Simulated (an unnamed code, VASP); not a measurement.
**Cross-check of Mo (Mo wire along [111], 4 atoms a period) between VASP and the unnamed code**

Wanted: the spread between two codes on one cell, functional and k mesh. Of the first pair: The structure shown is the start of the unnamed-code relaxation below; VASP solves that cell, so the two are compared at the walk's first step.

Program: the unnamed code. Level of theory: plane waves, with VASP 6.6.1 beside it; PBE. Results are calculated unless marked as measured.

## 1. The structure

The cell holds 4 atoms: 4 Mo. Its edges and angles: a = 9.034 Å, b = 10.670 Å, c = 2.737 Å, α = 90.0°, β = 90.0°, γ = 90.0°. Vacuum lies along a and b. The structure's axis is c.

## 2. The unnamed code: relaxation, PBE

The unnamed code runs on its PAW soft_1 files.

The two programs are compared at the cell with which this relaxation starts, whose forces are those of its first step.

Contents of input.yaml:

```yaml
crystal:
  lattice:
    - [9.034, 0.0, 0.0]
    - [0.0, 10.67, 0.0]
    - [0.0, 0.0, 2.736640276]
  atoms:
    - { symbol: Mo, position: [0.376355988, 0.439556195, 0.0] }
    - { symbol: Mo, position: [0.376355988, 0.681367741, 0.333333333] }
    - { symbol: Mo, position: [0.623694646, 0.318650422, 0.333333333] }
    - { symbol: Mo, position: [0.623694646, 0.560461968, 0.666666667] }
kpoints:
  mp_grid: { grid: [1, 1, 30] }
scf:
  occupations: { method: fermi_dirac, width: 0.05 }
hamiltonian:
  xc: pbe
  pseudopotentials: { kind: paw, paw: { folder: soft_1 } }
relax:
  cell: { fix: [a, b, alpha, beta, gamma] }
  max_steps: 45
  f_tol: 0.03
```

On the command line:

```bash
$ dft run input.yaml --threads 4 --pin off --max-ram 16384MiB --backend cpu --events-out ev --progress --plain --runs-dir out
```

Numbers of over 12 decimals in the logs are rounded to 6 here.

What it wrote:

```text
Engine: dft, aarch64-unknown-linux-gnu
Pseudopotentials: kind: paw
Pseudopotential: Mo, paw, valence charge 14, recommended cutoff 420 eV (normal), soft_1/Mo.paw
Functional definition: PBE
  parameter kappa = 0.804
  parameter beta = 0.066725
  exchange = pbe_x(kappa = kappa, mu = beta*pi^2/3)
  correlation = pbe_c(beta = beta)
Crystal: 4 atoms, lattice volume = 263.792 Å³
Basis set: ecut = 420 eV, 5189 PW (Γ), exchange–correlation on 128×144×40 points (8 copies of the dense FFT grid, shifted against one another)
Bands: 34, of which v1, the nominal top of the filled ones, is band 28 counted from 1 (27 counted from 0)
Symmetry: 2 space group operations
Space group: P-1 (ITA 2), of the structure as read, at distance tolerance 6.4e-5 Å
k-points: 16 of 30
Non-local potential: Mo, projectors of the file, l = 0: 3, l = 1: 2, l = 2: 2, l = 3: 1
PAW form: soft (Blöchl's): semilocal exchange-correlation on the pseudo side does not see the compensation charge
PAW one-centre angular grid: Mo, 590 points (default); XC on 64 Gauss nodes
Initial density: superposition of atomic densities (neutral atoms: chi_scale 0, normalization atom)
Initial wavefunctions: pseudopotential atomic-orbital guess
Functional: x = pbe(κ = 0.804, μ = 0.219515), c = pbe(β = 0.066725)
SCF iter   1: F=—  HF=-19817.992539 eV  |F-HF|=—  |Δ(HF+E_count)|=         —  Δρ=4.87e-2  dr2=1.66e1  ethr=3.10e-3  ⟨swp⟩=7.6  Hψ=2346  notcnv=0
preconditioner: auto → LDOS  [metal: Δε(μ)=0.028 eV  Ē_g=3.236 eV  σ=0.050 eV  W_gap=0.14  n_scr=32 (ndim 8)  ℏωp=11.2 eV  f_vac=0.524  D(μ)=5.25/eV (n_scr^D=26)  β→1.0]
SCF iter   2: F=—  HF=-19819.047843 eV  |F-HF|=—  |Δ(HF+E_count)|=    1.06e0  Δρ=5.41e-2  dr2=3.50e1  ethr=3.10e-3  ⟨swp⟩=4.1  Hψ=1576  notcnv=0
SCF iter   3: F=—  HF=-19814.082435 eV  |F-HF|=—  |Δ(HF+E_count)|=    4.97e0  Δρ=8.90e-3  dr2=2.09e-1  ethr=3.10e-3  ⟨swp⟩=3.2  Hψ=1468  notcnv=0
SCF iter   4: F=—  HF=-19814.103787 eV  |F-HF|=—  |Δ(HF+E_count)|=   2.14e-2  Δρ=3.54e-3  dr2=7.37e-2  ethr=3.74e-4  ⟨swp⟩=3.1  Hψ=1168  notcnv=0  defer=1
SCF iter   5: F=—  HF=-19814.103314 eV  |F-HF|=—  |Δ(HF+E_count)|=   4.73e-4  Δρ=1.30e-3  dr2=7.29e-3  ethr=1.32e-4  ⟨swp⟩=2.0  Hψ=839  notcnv=0
SCF iter   6: F=—  HF=-19814.103471 eV  |F-HF|=—  |Δ(HF+E_count)|=   1.57e-4  Δρ=5.28e-4  dr2=1.95e-3  ethr=1.30e-5  ⟨swp⟩=2.3  Hψ=948  notcnv=0
SCF iter   7: F=—  HF=-19814.103476 eV  |F-HF|=—  |Δ(HF+E_count)|=   4.53e-6  Δρ=1.86e-4  dr2=3.17e-4  ethr=3.49e-6  ⟨swp⟩=2.1  Hψ=699  notcnv=0
SCF iter   8: F=—  HF=-19814.103494 eV  |F-HF|=—  |Δ(HF+E_count)|=   1.78e-5  Δρ=5.95e-5  dr2=2.10e-5  ethr=5.66e-7  ⟨swp⟩=1.9  Hψ=648  notcnv=0
SCF iter   9: F=—  HF=-19814.103615 eV  |F-HF|=—  |Δ(HF+E_count)|=   1.22e-4  Δρ=1.76e-5  dr2=1.77e-6  ethr=3.75e-8  ⟨swp⟩=2.1  Hψ=766  notcnv=0
SCF iter  10: F=—  HF=-19814.103616 eV  |F-HF|=—  |Δ(HF+E_count)|=   5.21e-7  Δρ=7.02e-6  dr2=1.81e-7  ethr=3.16e-9  ⟨swp⟩=2.0  Hψ=758  notcnv=0
SCF iter  11: F=-19814.103616 eV  HF=-19814.103616 eV  |F-HF|=3.30e-8  |Δ(HF+E_count)|=   5.81e-8  Δρ=2.99e-6  dr2=5.81e-8  ethr=1.79e-10  ⟨swp⟩=5.2  Hψ=2116  notcnv=0
SCF 1 converged in 11 iterations: F = -19814.103616 eV  dr2 = 5.81e-8
  greatest PAW one-centre occupation: 0.999 electrons in one spin orbital (limit 2), on the Mo atom at site 3 (counted from 0), in its partial waves of l = 0
relax step   1: F+E_penalty+E_count = -19814.10361600 eV  Δ(F+E_penalty+E_count) = +0.000e0 eV  max|allowed force component| = 2.751e0 eV/Å  Δτ_max = 0.0000 Å  P = -7.242 GPa  Ω = 263.792 Å³  fix = [a, b, alpha, beta, gamma]  reactions: a -5.619, b -7.589 GPa; alpha +0.554, beta +0.952, gamma -1.821 GPa/rad  (11 SCF iters, dr2 threshold 1.00e-7 eV, accepted)
[...]
relax step  10: F+E_penalty+E_count = -19815.75469514 eV  Δ(F+E_penalty+E_count) = -8.390e-4 eV  max|allowed force component| = 4.337e-2 eV/Å  Δτ_max = 0.0303 Å  P = -0.034 GPa  Ω = 263.629 Å³  energy of the carried Pulay correction = +7.444e-6 eV  fix = [a, b, alpha, beta, gamma]  reactions: a -0.028, b +0.021 GPa; alpha +0.026, beta +0.047, gamma +0.013 GPa/rad  (7 SCF iters, dr2 threshold 2.49e-7 eV, accepted)
[...]
relax step  11: F+E_penalty+E_count = -19815.75503844 eV  Δ(F+E_penalty+E_count) = -3.433e-4 eV  max|allowed force component| = 6.287e-2 eV/Å  Δτ_max = 0.0572 Å  P = -0.101 GPa  Ω = 263.491 Å³  energy of the carried Pulay correction = +1.372e-5 eV  fix = [a, b, alpha, beta, gamma]  reactions: a -0.059, b -0.107 GPa; alpha +0.019, beta +0.008, gamma -0.046 GPa/rad  (8 SCF iters, dr2 threshold 1.18e-7 eV, accepted)
[...]
relax step  12: F+E_penalty+E_count = -19815.75522832 eV  Δ(F+E_penalty+E_count) = -1.899e-4 eV  max|allowed force component| = 2.676e-2 eV/Å  Δτ_max = 0.0096 Å  P = +0.005 GPa  Ω = 263.233 Å³  energy of the carried Pulay correction = +2.552e-5 eV  fix = [a, b, alpha, beta, gamma]  reactions: a +0.034, b -0.013 GPa; alpha +0.013, beta +0.002, gamma -0.047 GPa/rad  (7 SCF iters, dr2 threshold 2.47e-7 eV, accepted)
[...]
relax step  13: F+E_penalty+E_count = -19815.75519614 eV  Δ(F+E_penalty+E_count) = +3.217e-5 eV  max|allowed force component| = 2.664e-2 eV/Å  Δτ_max = 0.0000 Å  P = +0.008 GPa  Ω = 263.233 Å³  fix = [a, b, alpha, beta, gamma]  reactions: a +0.036, b -0.009 GPa; alpha +0.013, beta +0.002, gamma -0.046 GPa/rad  stress off target by 3.50e-3 GPa on what of the cell is left free  SCF on the basis re-selected at this cell (its energy is not comparable with the rows above)  (7 SCF iters)
basis re-selected at this cell: Δ(F+E_penalty+E_count) = +3.217e-5 eV, ΔP = +0.003 GPa vs the last step (what re-selecting the basis moved, of the pressure what is left beyond the Pulay correction that the steps carried, after the strain that the cell walked since its last selection, with what the two solves' SCF thresholds leave and, on support functions, any second-order correction that the steps lacked; it is no m [...]
SCF converged after 7 iterations
Free energy (F): -19815.755196 eV
Harris-Foulkes:  -19815.755196 eV  (|F-HF|=1.82e-11)
Internal energy: -19815.715337 eV  (E = F + TS)
E sigma→0 (E₀):  -19815.735267 eV
Entropy (-TS):   -0.039859 eV (-9.965 meV/atom)
Fermi energy:    2.258686 eV
--- Per-component energies (eV) ---
  E_band       = -1255.383289
  E_kinetic    = 1689.717316
  E_local      = -18065.165341  (includes V_loc(G=0)·N_el)
  E_nonlocal   = 605.807537
  E_hartree    = 8014.643936
  E_xc         = -697.814843
  E_vxc        = -868.969239  (∫ρ·V_xc dr)
  E_paw        = -12851.805242  (= ΣΔE_a)
  E_vpaw       = -646.061699  (= ΣTr[D̂ρ^β])
  E_aug_tail   = 0.000206  (compensation charges beyond the density's cutoff)
  E_ewald      = 1488.901094
  E_smearing   = -0.039859  (= −TS)
  E_closure    = 0.000000  (closes the sum)
  Σ components = -19815.755196   (vs F -19815.755196, Δ=0.00e0)
--- Forces (eV/Å), atoms counted from 1 ---
  atom   1  Mo    -0.01348432    -0.00716005    -0.01592022
  atom   2  Mo     0.01625728    -0.02663522    -0.00017281
  atom   3  Mo    -0.01625728     0.02663522     0.00017281
  atom   4  Mo     0.01348432     0.00716005     0.01592022
  max |Σ_I F_I| component: 1.73e-18 eV/Å
--- Stress (GPa, compression-positive) ---
        0.036272       0.045963      -0.002019
        0.045963      -0.009246      -0.012763
       -0.002019      -0.012763      -0.003502
  P = ⅓ Tr σ = 0.0078 GPa (0.078 kbar)
--- Relaxed structure (12 steps of the walk, 11 accepted, 1 SCFs on fresh bases) ---
  F+E_penalty+E_count = -19815.75519614 eV   max|allowed force component| = 2.664e-2 eV/Å   (the final SCF, on the basis selected at the relaxed cell)
  cell:  # Å, volume = 263.2328 Å³
    - [9.034, 0, 0]
    - [0, 10.67, 0]
    - [0, 0, 2.730835]
  atoms:
    - { symbol: Mo, position: [0.380669, 0.457101, 0.049187] }
    - { symbol: Mo, position: [0.415267, 0.669218, 0.332280] }
    - { symbol: Mo, position: [0.584783, 0.330782, 0.334387] }
    - { symbol: Mo, position: [0.619382, 0.542899, 0.617480] }
```

Wall time 25 s (4 threads of Arm Neoverse V2, shared host); peak memory 0.6 GiB.

The column dr2 measures how far the density is from self-consistency, as an energy; F and HF (Harris–Foulkes) agree once it is small.

## 3. VASP: single point, PBE, start cell, pair 1

The same cell, functional, mesh and smearing now go to VASP, with its own data sets.

Lines of VASP's logs that name or quote its potential files are left out.

Contents of INCAR:

```
SYSTEM = Mo
PREC = Accurate
ENCUT = 400
EDIFF = 1E-06
NELM = 120
ISMEAR = -1
SIGMA = 0.05
LREAL = .FALSE.
ALGO = Normal
GGA = PE
NBANDS = 34
LASPH = .TRUE.
LORBIT = 11
LWAVE = .FALSE.
LCHARG = .FALSE.
ISIF = 2
GGA_COMPAT = .FALSE.
KPAR = 2
```

Contents of POSCAR:

```
Mo
1.0
    9.0340000000      0.0000000000      0.0000000000
    0.0000000000     10.6700000000      0.0000000000
    0.0000000000      0.0000000000      2.7366400000
Mo
4
Direct
    0.3763559885      0.4395471415      0.0000000000
    0.3763559885      0.6813586692      0.3333333943
    0.6236945982      0.3186413308      0.3333333943
    0.6236945982      0.5604528585      0.6666667885
```

Contents of KPOINTS:

```
Automatic mesh
0
Gamma
1 1 30
0 0 0
```

PAW data sets: Mo_sv (PBE family, release 64).

On the command line:

```bash
$ mpirun -np 2 vasp_std
```

What it wrote:

```text
[banner, memory and clock lines left out]
running    2 mpi-ranks, on    1 nodes
 distrk:  each k-point on    1 cores,    2 groups
 distr:  one band on    1 cores,    1 groups

 POSCAR found type information on POSCAR Mo
 POSCAR found :  1 types and       4 ions
 LDA part: xc-table for (Slater+PW92), standard interpolation
 POSCAR, INCAR and KPOINTS ok, starting setup
 FFT: planning ... GRIDC
 FFT: planning ... GRID_SOFT
 FFT: planning ... GRID
 WAVECAR not read
 entering main loop
       N       E                     dE             d eps       ncg     rms          rms(c)
DAV:   1     0.386380815522E+03    0.38638E+03   -0.31665E+04  1608   0.115E+03
DAV:   2    -0.178276140889E+02   -0.40421E+03   -0.39723E+03  1304   0.346E+02
DAV:   3    -0.364935191016E+02   -0.18666E+02   -0.18068E+02  1416   0.554E+01
DAV:   4    -0.375623744964E+02   -0.10689E+01   -0.10468E+01  1520   0.903E+00
DAV:   5    -0.376039792047E+02   -0.41605E-01   -0.40967E-01  1480   0.150E+00    0.156E+01
DAV:   6    -0.346456020448E+02    0.29584E+01   -0.16462E+01  1398   0.201E+01    0.698E+00
DAV:   7    -0.371521871944E+02   -0.25066E+01   -0.38028E+01  1422   0.214E+01    0.139E+01
DAV:   8    -0.336966398033E+02    0.34555E+01   -0.22226E+01  1472   0.113E+01    0.196E+00
DAV:   9    -0.336905953250E+02    0.60445E-02   -0.42897E-01  1416   0.278E+00    0.123E+00
DAV:  10    -0.336766142716E+02    0.13981E-01   -0.53607E-02  1448   0.100E+00    0.437E-01
DAV:  11    -0.336759291537E+02    0.68512E-03   -0.78516E-03  1536   0.407E-01    0.124E-01
DAV:  12    -0.336786070236E+02   -0.26779E-02   -0.28136E-03  1224   0.245E-01    0.894E-02
DAV:  13    -0.336807060498E+02   -0.20990E-02   -0.22408E-03  1400   0.181E-01    0.424E-02
DAV:  14    -0.336818567780E+02   -0.11507E-02   -0.36059E-04  1200   0.909E-02    0.211E-02
DAV:  15    -0.336823131006E+02   -0.45632E-03   -0.16581E-04  1224   0.512E-02    0.103E-02
DAV:  16    -0.336823649702E+02   -0.51870E-04   -0.38749E-05   968   0.270E-02    0.461E-03
DAV:  17    -0.336823665201E+02   -0.15499E-05   -0.51790E-06  1168   0.852E-03    0.254E-03
DAV:  18    -0.336823676709E+02   -0.11508E-05   -0.13888E-06   808   0.602E-03    0.999E-04
DAV:  19    -0.336823677849E+02   -0.11403E-06   -0.24902E-07   752   0.246E-03
   1 F= -.33682368E+02 E0= -.33646727E+02  d E =-.712822E-01
```

Hardware: 2 MPI ranks of AMD EPYC 9R45 (Zen 5), shared host.

(Continued in part 2 of 2.)

[Lines on the potential files, build, host, timing and source positions are cut from VASP's logs without a mark.]

[Logs are printed without paths, hosts, clocks, repeated set-up lines and the standing remarks that a program may print on its own settings, such as how far it seeks lower states.]

[Hosts, paths, dates, database ids (printed as entryN), source tags and the programs' standing remarks are cut or masked in the printed files.]

[VASP runs that did not converge can be left out without a line of their own.]
